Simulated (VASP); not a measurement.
# TaFe (P1) in VASP: single point with r2SCAN

Aim: the single point of TaFe with r2SCAN.

Everything below comes from runs of VASP 6.6.1. Logs are shortened: lines on timing, memory, paths and dates and some standing lists are left out, and cuts for length are marked.

**1. The cell of the first run**

The typed cell holds 2 atoms: a = 3.048 Å, b = 3.040 Å, c = 3.060 Å, α = 89.70°, β = 90.22°, γ = 90.17°.

**2. Single point, r2SCAN**

File POSCAR:

```
TaFe
1.0
    3.0479800000     -0.0045490000     -0.0058740000
   -0.0045490000      3.0399530000      0.0078590000
   -0.0058740000      0.0078590000      3.0596980000
Ta Fe
1 1
Direct
    0.4762390000      0.5048320000      0.5021810000
    0.0061340000      0.9963720000      0.0447090000
```

File INCAR.step1:

```
SYSTEM = TaFe
  ALGO = Normal
  EDIFF = 1E-5
  ENCUT = 660
  GGA = PE
  GGA_COMPAT = .False.
  ISMEAR = -1
  LASPH = .True.
  LCHARG = .False.
  LREAL = .False.
  LWAVE = .True.
  NBANDS = 16
  NELM = 120
  PREC = Accurate
  SIGMA = 0.0744
```

File INCAR.step2:

```
SYSTEM = TaFe
  ALGO = Normal
  EDIFF = 1E-6
  ENCUT = 660
  GGA_COMPAT = .False.
  ISIF = 2
  ISMEAR = -1
  ISTART = 1
  LASPH = .True.
  LCHARG = .False.
  LMIXTAU = .True.
  LREAL = .False.
  LWAVE = .False.
  METAGGA = R2SCAN
  NBANDS = 16
  NELM = 120
  PREC = Accurate
  SIGMA = 0.0744
```

File KPOINTS:

```
Automatic mesh
0
Gamma
  6 6 6
  0 0.5 0
```

Potentials or basis: VASP PAW PBE potentials, release 64 (Ta_pv, Fe).

On the command line:

```console
> cat potpaw_PBE.64/Ta_pv/POTCAR potpaw_PBE.64/Fe/POTCAR > POTCAR
> cp INCAR.step1 INCAR
> mpirun -np 1 vasp_std > vasp.out
> cp INCAR.step2 INCAR
> mpirun -np 1 vasp_std > vasp.out
```

OUTCAR:

```text
SYSTEM = TaFe
   EDIFF = 1E-6
   ENCUT = 660
   ISIF = 2
   ISMEAR = -1
   ISTART = 1
   LASPH = .True.
   LREAL = .False.
   METAGGA = R2SCAN
   NELM = 120
   PREC = Accurate

 ion  position               nearest neighbor table
   1  0.476  0.505  0.502-   2 2.49   2 2.53   2 2.60   2 2.65   2 2.66   2 2.68   2 2.75   2 2.78

   2  0.006  0.996  0.045-   1 2.49   1 2.53   1 2.60   1 2.65   1 2.66   1 2.68   1 2.75   1 2.78

  LATTYP: Found a triclinic cell.
 ALAT       =     3.0399665622
 B/A-ratio  =     1.4139595183
 C/A-ratio  =     1.0064958508
 COS(alpha) =     0.0009163452
 COS(beta)  =     0.0051566148
 COS(gamma) =     0.7051109016

  Lattice vectors:

 A1 = (   0.0045490000,  -3.0399530000,  -0.0078590000)
 A2 = (  -3.0434310000,  -3.0354040000,  -0.0019850000)
 A3 = (   0.0058740000,  -0.0078590000,  -3.0596980000)

Analysis of symmetry for initial positions (statically):
=====================================================================
 Subroutine PRICEL returns:
 Original cell was already a primitive cell.

 Routine SETGRP: Setting up the symmetry group for a
 triclinic supercell.

 Subroutine GETGRP returns: Found  1 space group operations
 (whereof  1 operations were pure point group operations)
 out of a pool of  2 trial point group operations.

The static configuration has the point symmetry C_1 .

Analysis of symmetry for dynamics (positions and initial velocities):
=====================================================================
 Subroutine PRICEL returns:
 Original cell was already a primitive cell.

 Routine SETGRP: Setting up the symmetry group for a
 triclinic supercell.

 Subroutine GETGRP returns: Found  1 space group operations
 (whereof  1 operations were pure point group operations)
 out of a pool of  2 trial point group operations.

The dynamic configuration has the point symmetry C_1 .

 Subroutine INISYM returns: Found  1 space group operations
 (whereof  1 operations are pure point group operations),
 and found     1 'primitive' translations

----------------------------------------------------------------------------------------

                                     Primitive cell

  volume of cell :      28.3499

  direct lattice vectors                    reciprocal lattice vectors
     3.047980000 -0.004549000 -0.005874000     0.328088084  0.000489327  0.000628606
    -0.004549000  3.039953000  0.007859000     0.000489327  0.328955368 -0.000844000
    -0.005874000  0.007859000  3.059698000     0.000628606 -0.000844000  0.326833016

  length of vectors
     3.047989055  3.039966562  3.059713732     0.328089051  0.328956815  0.326834710

  position of ions in fractional coordinates (direct lattice)
     0.476239000  0.504832000  0.502181000
     0.006134000  0.996372000  0.044709000

  ion indices of the primitive-cell ions
   primitive index   ion index
                 1           1
                 2           2

----------------------------------------------------------------------------------------

 KPOINTS: Automatic mesh

Automatic generation of k-mesh.
 Grid dimensions read from file:
 generate k-points for:    6    6    6

 Generating k-lattice:

  Cartesian coordinates                     Fractional coordinates (reciprocal lattice)
     0.054681347  0.000081555  0.000104768     0.166666667 -0.000000000  0.000000000
     0.000081555  0.054825895 -0.000140667    -0.000000000  0.166666667 -0.000000000
     0.000104768 -0.000140667  0.054472169     0.000000000  0.000000000  0.166666667

  Length of vectors
     0.054681509  0.054826136  0.054472452

  Shift w.r.t. Gamma in fractional coordinates (k-lattice)
     0.000000000  0.500000000  0.000000000

 Subroutine IBZKPT returns following result:
 ===========================================

 Found    108 irreducible k-points:

 Following reciprocal coordinates:
            Coordinates               Weight
  0.000000  0.083333  0.000000      2.000000
  0.166667  0.083333 -0.000000      2.000000
  0.333333  0.083333 -0.000000      2.000000
  0.500000  0.083333  0.000000      2.000000
 -0.333333  0.083333  0.000000      2.000000
 -0.166667  0.083333 -0.000000      2.000000
[... 16 lines left out ...]
 -0.333333  0.083333  0.166667      2.000000
 -0.166667  0.083333  0.166667      2.000000
 [... further k-points ...]
   k-points           NKPTS =    108   k-points in BZ     NKDIM =    108   number of bands    NBANDS=     16
   number of dos      NEDOS =    301   number of ions     NIONS =      2
   total plane-waves  NPLWV =  21952
   dimension x,y,z NGX =    28 NGY =   28 NGZ =   28
   dimension x,y,z NGXF=    56 NGYF=   56 NGZF=   56
   ions per type =               1   1
   NGX,Y,Z   is equivalent  to a cutoff of  15.27, 15.31, 15.21 a.u.
   NGXF,Y,Z  is equivalent  to a cutoff of  30.54, 30.62, 30.43 a.u.
 SYSTEM =  TaFe
   PREC   = accura    normal or accurate (medium, high low for compatibility)
   ISTART =      1    job   : 0-new  1-cont  2-samecut
   ICHARG =      0    charge: 1-file 2-atom 10-const
   ISPIN  =      1    spin polarized calculation?
   LNONCOLLINEAR =      F non collinear calculations
   LSORBIT =      F    spin-orbit coupling
   LASPH  =      T    aspherical Exc in radial PAW
   ENCUT  =  660.0 eV  48.51 Ry    6.96 a.u.   6.38  6.37  6.41*2*pi/ulx,y,z
   NELM   =    120;   NELMIN=  2; NELMDL=  0     # of ELM steps
   EDIFF  = 0.1E-05   stopping-criterion for ELM
   LREAL  =      F    real-space projection
   EDIFFG = 0.1E-04   stopping-criterion for IOM
   NSW    =      0    number of steps for IOM
   IBRION =     -1    ionic relax: 0-MD 1-quasi-New 2-CG
   NFREE  =      0    steps in history (QN), initial steepest desc. (CG)
   ISIF   =      2    stress and relaxation
   ISYM   =      2    0-nonsym 1-usesym 2-fastsym
   POTIM  = 0.5000    time-step for ionic-motion
   TEBEG  =    0.0;   TEEND  =   0.0 temperature during run
   PSTRESS=    0.0 pullay stress
   NELECT =      19.0000    total number of electrons
   NUPDOWN=      -1.0000    fix difference up-down
   EMIN   =  10.00;   EMAX   =-10.00  energy-range for DOS
   EFERMI =   0.00;   METHOD = LEGACY
   ISMEAR =    -1;   SIGMA  =   0.07  broadening in eV -4-tet -1-fermi 0-gaus
   EFERMI_NEDOS =   21; number of points for ismear=-14 and -15
   IALGO  =     38    algorithm
   IMIX   =      4    mixing-type and parameters
     AMIX     =   0.40;   BMIX     =  1.00
     AMIX_MAG =   1.60;   BMIX_MAG =  1.00
  volume/ion in A,a.u.               =      14.17        95.66
  Fermi-wavevector in a.u.,A,eV,Ry     =   1.432656  2.707328 27.926012  2.052504
  Thomas-Fermi vector in A             =   2.552260
   LORBIT       =      0    0 simple, 1 ext, 2 COOP (PROOUT), +10 PAW based schemes
   METAGGA = R2SCAN    functional components
   LHFCALC =     F    Hartree Fock is set to
   AEXX    =    0.0000 exact exchange contribution
   IVDW    =     0    specifies the selected vdW correction
   LEPSILON=     F    determine dielectric tensor
   LRPA    =     F    only Hartree local field effects (RPA)
 non-spin polarized calculation
  energy-cutoff  :      660.00
  volume of cell :       28.35
 maximum number of plane-waves:      1107
 NGX is ok and might be reduce to    28
   NGX = 13   NGY = 13   NGZ = 13

 number of electron      19.0000000 magnetization

 Free energy of the ion-electron system (eV)
  ---------------------------------------------------
  ext. energy  EPLUGINS =         0.00000000
  ---------------------------------------------------
  free energy    TOTEN  =       -62.57151762 eV

  energy without entropy =      -62.50390196  energy(sigma->0) =      -62.53770979

 E-fermi :   6.6012     XC(G=0): -14.1932

 val. band max:        6.5951638962   @ k =  -0.3333   0.2500  -0.0000
 cond. band min:       6.6012872757   @ k =   0.5000  -0.2500   0.1667
 fundamental gap:      0.0061233794
 Fermi energy:         6.6011773496

 k-point     1 :       0.0000    0.0833    0.0000
  band No.  band energies     occupation
      1     -29.1958      2.00000
      2     -29.1847      2.00000
      3     -29.1709      2.00000
      4      -2.7328      2.00000
      5       1.7254      2.00000
      6       1.7666      2.00000
[... 8 lines left out ...]
     15      14.9195      0.00000
     16      16.0440      0.00000

 k-point     2 :       0.1667    0.0833   -0.0000
  band No.  band energies     occupation
      1     -29.3022      2.00000
      2     -29.1861      2.00000
      3     -29.1723      2.00000
      4      -2.0929      2.00000
      5       2.0498      2.00000
      6       2.1317      2.00000
[... 8 lines left out ...]
     15      14.2031      0.00000
     16      16.8374      0.00000

 k-point     3 :       0.3333    0.0833   -0.0000
  band No.  band energies     occupation
      1     -29.5503      2.00000
      2     -29.1670      2.00000
      3     -29.1535      2.00000
      4      -0.4857      2.00000
      5       2.6442      2.00000
      6       2.8838      2.00000
[... 8 lines left out ...]
     15      12.4676      0.00000
     16      17.2604      0.00000

 k-point     4 :       0.5000    0.0833    0.0000
  band No.  band energies     occupation
      1     -29.6707      2.00000
      2     -29.1574      2.00000
      3     -29.1439      2.00000
      4       0.9034      2.00000
      5       2.2680      2.00000
      6       3.7339      2.00000
[... 8 lines left out ...]
     15      12.6132      0.00000
     16      17.2606      0.00000
[... 324 lines left out ...]
 k-point    22 :       0.5000    0.0833    0.1667
  band No.  band energies     occupation
      1     -29.6531      2.00000
      2     -29.2591      2.00000
      3     -29.1451      2.00000
      4       1.3342      2.00000
      5       2.0522      2.00000
      6       3.7721      2.00000
[... 8 lines left out ...]
     15      12.6830      0.00000
     16      17.2584      0.00000

 k-point    23 :      -0.3333    0.0833    0.1667
  band No.  band energies     occupation
      1     -29.5343      2.00000
      2     -29.2707      2.00000
      3     -29.1551      2.00000
      4      -0.0240      2.00000
      5       2.6134      2.00000
      6       3.2253      2.00000
[... 8 lines left out ...]
     15      13.2965      0.00000
     16      17.2557      0.00000

 k-point    24 :      -0.1667    0.0833    0.1667
  band No.  band energies     occupation
      1     -29.2959      2.00000
      2     -29.2886      2.00000
      3     -29.1753      2.00000
      4      -1.5054      2.00000
      5       2.2935      2.00000
      6       2.4983      2.00000
[... 8 lines left out ...]
     15      15.2419      0.00000
     16      16.3572      0.00000

 [... further k-points ...]
[... 5 lines left out ...]
  --------------------------------------------------------------------------------------
  -------------------------------------------------------------------------------------
  Total       -0.0472731     -0.6972322     -0.1429567      0.0019192     -0.0843430      0.0676421
  in kB       -2.6716089    -39.4035998     -8.0791021      0.1084637     -4.7665881      3.8227463
  external PRESSURE =     -16.7181036 kB  Pullay stress =       0.0000000 kB

 VOLUME and BASIS-vectors are now :
 -----------------------------------------------------------------------------
  energy-cutoff  :      660.00
  volume of cell :       28.35
      direct lattice vectors                 reciprocal lattice vectors
     3.047980000 -0.004549000 -0.005874000     0.328088084  0.000489327  0.000628606
    -0.004549000  3.039953000  0.007859000     0.000489327  0.328955368 -0.000844000
    -0.005874000  0.007859000  3.059698000     0.000628606 -0.000844000  0.326833016

 POSITION                                       TOTAL-FORCE (eV/Angst)
 -----------------------------------------------------------------------------------
      1.44632      1.53645      1.53769         0.551285     -0.147627      0.785111
      0.01390      3.02925      0.14459        -0.551285      0.147627     -0.785111
 -----------------------------------------------------------------------------------
    total drift:                               -0.000304      0.000093     -0.000344

  FREE ENERGIE OF THE ION-ELECTRON SYSTEM (eV)
  ---------------------------------------------------
  free  energy   TOTEN  =       -62.5715176217 eV

  energy  without entropy=      -62.5039019589  energy(sigma->0) =      -62.53770979
```

Wall time 3 min (1 thread of Intel Xeon 8481C, shared host); peak memory 0.23 GiB.

What came out:

- Free energy: -62.5715 eV
- Pressure: -1.7 GPa
- Largest force: 0.971 eV/Å
- Band gap on the k mesh: zero (an odd number of electrons rules out a gap without spin polarisation)

Forces in eV/Å, atoms in the order of the input:
```
Ta   0.551 -0.148  0.785
Fe  -0.551  0.148 -0.785
```

Levels at points of the mesh, in eV from the Fermi level:
| k point | band 6 | band 7 | band 8 | band 9 | band 10 | band 11 | band 12 | band 13 |
| --- | --- | --- | --- | --- | --- | --- | --- | --- |
| (0.00, 0.08, 0.00) | -4.83 | -1.84 | -1.68 | -1.62 | 0.72 | 0.97 | 3.93 | 4.01 |

Caveat: the PAW data sets were made with another functional, which shifts forces and pressure a little; spin-orbit coupling is left out, which moves the levels of the heavy elements; the run has no spin polarisation. Spin polarisation is off, so any magnetic state and its effect on volume and gap are missing.
